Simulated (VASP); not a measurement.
Level of theory: r2SCAN meta-GGA, VASP's PBE PAW potentials (set 64) (plane waves; VASP).

Input for VASP

INCAR:
```
ALGO=Normal
EDIFF=1E-7
ENCUT=400
ISIF=2
ISMEAR=-5
LASPH=.TRUE.
LCHARG=.FALSE.
LEFG=.TRUE.
LMAXMIX=6
LMIXTAU=.TRUE.
LORBIT=11
LREAL=.FALSE.
LWAVE=.FALSE.
METAGGA=R2SCAN
NEDOS=601
NELM=100
PREC=Accurate
SYSTEM=PtAs2
```

File KPOINTS:
```
Regular mesh
0
Gamma
  4 4 4
0 0 0
```

POSCAR:
```
PtAs2
12.015850
  0.5000000150   0.0000000000   0.0000000000
  0.0000000000   0.5000000150   0.0000000000
  0.0000000000   0.0000000000   0.5000000150
As Pt
8 4
Cartesian
  0.3080100390   0.4419899836   0.0580100314
  0.0580100314   0.3080100390   0.4419899836
  0.3080100390   0.3080100390   0.3080100390
  0.1919899761   0.1919899761   0.1919899761
  0.4419899836   0.0580100314   0.3080100390
  0.4419899836   0.1919899761   0.0580100314
  0.0580100314   0.4419899836   0.1919899761
  0.1919899761   0.0580100314   0.4419899836
  0.5000000150   0.2500000075   0.2500000075
  0.2500000075   0.0000000000   0.2500000075
  0.5000000150   0.0000000000   0.0000000000
  0.2500000075   0.2500000075   0.0000000000
```

### KPOINTS_OPT
```
k-points along high-symmetry lines
8
Line-mode
Reciprocal
  0.000000   0.000000   0.000000 ! GAMMA
  0.000000   0.500000   0.000000 ! X

  0.000000   0.500000   0.000000 ! X
  0.500000   0.500000   0.000000 ! M

  0.500000   0.500000   0.000000 ! M
  0.000000   0.000000   0.000000 ! GAMMA

  0.000000   0.000000   0.000000 ! GAMMA
  0.500000   0.500000   0.500000 ! R

  0.500000   0.500000   0.500000 ! R
  0.000000   0.500000   0.000000 ! X

  0.500000   0.500000   0.500000 ! R
  0.500000   0.500000   0.000000 ! M

  0.500000   0.500000   0.000000 ! M
  0.500000   0.000000   0.000000 ! X_1
```

POTCAR, in this order: As Pt (PBE.64 set). Program: vasp_std.

Output

### OSZICAR
```
       N       E                     dE             d eps       ncg     rms          rms(c)
DAV:   1     0.103218798787E+03    0.10322E+03   -0.31826E+04  1056   0.124E+03
DAV:   2    -0.326300411295E+03   -0.42952E+03   -0.41213E+03  1256   0.254E+02
DAV:   3    -0.351147489959E+03   -0.24847E+02   -0.24295E+02  1288   0.572E+01
DAV:   4    -0.351710814093E+03   -0.56332E+00   -0.56068E+00  1272   0.873E+00
DAV:   5    -0.351725279672E+03   -0.14466E-01   -0.14454E-01  1328   0.130E+00    0.230E+01
DAV:   6    -0.336242538475E+03    0.15483E+02   -0.31087E+01  1216   0.317E+01    0.111E+01
DAV:   7    -0.330189763758E+03    0.60528E+01   -0.43024E+00  1144   0.130E+01    0.579E+00
DAV:   8    -0.330720671121E+03   -0.53091E+00   -0.12571E+00  1216   0.438E+00    0.204E+00
DAV:   9    -0.330741419240E+03   -0.20748E-01   -0.30410E-01  1200   0.322E+00    0.405E-01
DAV:  10    -0.330819856288E+03   -0.78437E-01   -0.27999E-01  1096   0.262E+00    0.313E-01
DAV:  11    -0.330876962743E+03   -0.57106E-01   -0.75621E-02  1104   0.150E+00    0.153E-01
DAV:  12    -0.330881397138E+03   -0.44344E-02   -0.47184E-03  1224   0.387E-01    0.851E-02
DAV:  13    -0.330881836458E+03   -0.43932E-03   -0.48990E-04  1152   0.153E-01    0.319E-02
DAV:  14    -0.330882047317E+03   -0.21086E-03   -0.13662E-04  1160   0.682E-02    0.130E-02
DAV:  15    -0.330882050152E+03   -0.28359E-05   -0.14912E-05  1192   0.213E-02    0.407E-03
DAV:  16    -0.330882059622E+03   -0.94698E-05   -0.87641E-06  1160   0.156E-02    0.135E-03
DAV:  17    -0.330882061487E+03   -0.18650E-05   -0.17733E-06  1176   0.716E-03    0.871E-04
DAV:  18    -0.330882061040E+03    0.44740E-06   -0.53187E-07  1104   0.425E-03    0.595E-04
DAV:  19    -0.330882061754E+03   -0.71410E-06   -0.11518E-07   664   0.205E-03    0.233E-04
DAV:  20    -0.330882061820E+03   -0.66157E-07   -0.17231E-08   632   0.752E-04
   1 F= -.33088206E+03 E0= -.33088206E+03  d E =0.000000E+00
       N       E                     dE             ncg
       N       E                     dE             ncg
       N       E                     dE             ncg
       N       E                     dE             ncg
       N       E                     dE             ncg
       N       E                     dE             ncg
```

OUTCAR:
```
------------------------ aborting loop because EDIFF is reached ----------------------------------------
  FORCE on cell =-STRESS in cart. coord.  units (eV):
  Direction    XX          YY          ZZ          XY          YZ          ZX
  --------------------------------------------------------------------------------------
  Total        0.0253097      0.0253097      0.0253097     -0.0000000     -0.0000000     -0.0000000
  in kB        0.1869926      0.1869926      0.1869926     -0.0000000     -0.0000000     -0.0000000
  external PRESSURE =       0.1869926 kB  Pullay stress =       0.0000000 kB
  volume of cell :      216.86
      direct lattice vectors                 reciprocal lattice vectors
     6.007925181  0.000000000  0.000000000     0.166446813  0.000000000  0.000000000
     0.000000000  6.007925181  0.000000000     0.000000000  0.166446813  0.000000000
     0.000000000  0.000000000  6.007925181     0.000000000  0.000000000  0.166446813
 POSITION                                       TOTAL-FORCE (eV/Angst)
 -----------------------------------------------------------------------------------
      3.70100      5.31089      0.69704        -0.000877      0.000877     -0.000877
      0.69704      3.70100      5.31089        -0.000877     -0.000877      0.000877
      3.70100      3.70100      3.70100        -0.000877     -0.000877     -0.000877
      2.30692      2.30692      2.30692         0.000877      0.000877      0.000877
      5.31089      0.69704      3.70100         0.000877     -0.000877     -0.000877
      5.31089      2.30692      0.69704         0.000877      0.000877     -0.000877
      0.69704      5.31089      2.30692        -0.000877      0.000877      0.000877
      2.30692      0.69704      5.31089         0.000877     -0.000877      0.000877
      0.00000      3.00396      3.00396         0.000000     -0.000000      0.000000
      3.00396      0.00000      3.00396         0.000000     -0.000000      0.000000
      0.00000      0.00000      0.00000         0.000000     -0.000000      0.000000
      3.00396      3.00396      0.00000         0.000000     -0.000000      0.000000
 -----------------------------------------------------------------------------------
    total drift:                               -0.000000      0.000000     -0.000000
  FREE ENERGIE OF THE ION-ELECTRON SYSTEM (eV)
  ---------------------------------------------------
  free  energy   TOTEN  =      -330.8820618201 eV

  energy  without entropy=     -330.8820618201  energy(sigma->0) =     -330.88206182

 total charge

# of ion       s       p       d       tot
------------------------------------------
    1        1.230   1.483   0.079   2.791
    2        1.230   1.483   0.079   2.791
    3        1.230   1.483   0.079   2.791
    4        1.230   1.483   0.079   2.791
    5        1.230   1.483   0.079   2.791
    6        1.230   1.483   0.079   2.791
    7        1.230   1.483   0.079   2.791
    8        1.230   1.483   0.079   2.791
    9        0.703   0.785   7.999   9.487
   10        0.703   0.785   7.999   9.487
   11        0.703   0.785   7.999   9.487
   12        0.703   0.785   7.999   9.487
--------------------------------------------------
tot         12.654  15.000  32.624  60.278

 Electric field gradients after diagonalization (V/A^2)
 (convention: |V_zz| > |V_xx| > |V_yy|)
----------------------------------------------------------------------
 ion       V_xx      V_yy      V_zz     asymmetry (V_yy - V_xx)/ V_zz
----------------------------------------------------------------------
   1     -31.456   -31.456    62.911       0.000
   2     -31.456   -31.456    62.911       0.000
   3     -31.456   -31.456    62.911       0.000
   4     -31.456   -31.456    62.911       0.000
   5     -31.456   -31.456    62.911       0.000
   6     -31.456   -31.456    62.911       0.000
   7     -31.456   -31.456    62.911       0.000
   8     -31.456   -31.456    62.911       0.000
   9       8.005     8.005   -16.011       0.000
  10       8.005     8.005   -16.011       0.000
  11       8.005     8.005   -16.011       0.000
  12       8.005     8.005   -16.011       0.000
```
(Selected blocks of OUTCAR.)

The compound is PtAs2 in the pyrite structure. It was relaxed first.
